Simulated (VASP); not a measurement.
These are PBE GGA + U (Dudarev), VASP's PBE PAW potentials (set 64) (plane waves; VASP) values and carry that method's errors.

Input for VASP

INCAR:
```
ALGO = Normal
EDIFF = 1E-7
ENCUT = 520
GGA = PE
ISIF = 2
ISMEAR = -5
LASPH = .True.
LCHARG = .True.
LDAU = .True.
LDAUJ = 0 0 0
LDAUL = -1 2 -1
LDAUPRINT = 1
LDAUTYPE = 2
LDAUU = 0 3.25 0
LEFG = .True.
LMAXMIX = 4
LORBIT = 11
LREAL = .False.
LWAVE = .False.
NEDOS = 601
NELM = 100
PREC = Accurate
SYSTEM = SrVO3
```

### KPOINTS
```
Automatic mesh
0
Gamma
9 9 9
0 0 0
```

File POSCAR:
```
SrVO3
1.0
  3.8821344164   0.0000000000   0.0000000000
  0.0000000000   3.8821344164   0.0000000000
  0.0000000000   0.0000000000   3.8821344164
Sr V O
1 1 3
Cart
  0.0000000000   0.0000000000   0.0000000000
  1.9410672082   1.9410672082   1.9410672082
  1.9410672082   0.0000000000   1.9410672082
  0.0000000000   1.9410672082   1.9410672082
  1.9410672082   1.9410672082   0.0000000000
```

POTCAR, in this order: Sr_sv V_sv O (PBE.64 set). Program: vasp_std.

**Question.** Estimate the energy per atom (σ→0), band gap (on the k-mesh).

**Answer.** 
- energy per atom (σ→0) = -7.185 eV/atom
- band gap (on the k-mesh) = none (metal, semimetal or under 0.01 eV)

OSZICAR:
```
...
DAV:  13    -0.359228669053E+02    0.19744E-04   -0.36669E-04  2016   0.156E-01    0.206E-02
DAV:  14    -0.359228700270E+02   -0.31217E-05   -0.81555E-05  2000   0.554E-02    0.184E-02
DAV:  15    -0.359228677610E+02    0.22660E-05   -0.43204E-05  1984   0.550E-02    0.168E-02
DAV:  16    -0.359228674185E+02    0.34253E-06   -0.88095E-06  1864   0.272E-02    0.358E-03
DAV:  17    -0.359228675571E+02   -0.13857E-06   -0.43098E-07  1680   0.476E-03    0.801E-04
DAV:  18    -0.359228674312E+02    0.12586E-06   -0.53452E-08   920   0.211E-03    0.497E-04
DAV:  19    -0.359228674940E+02   -0.62790E-07   -0.17655E-08   848   0.146E-03
   1 F= -.35922867E+02 E0= -.35922867E+02  d E =0.000000E+00
```

The compound is SrVO3 in the cubic perovskite structure. It was relaxed first. The run is not spin-polarised, so no magnetic state was tried. The electron count is odd and the run is not spin-polarised, which forces a metal.
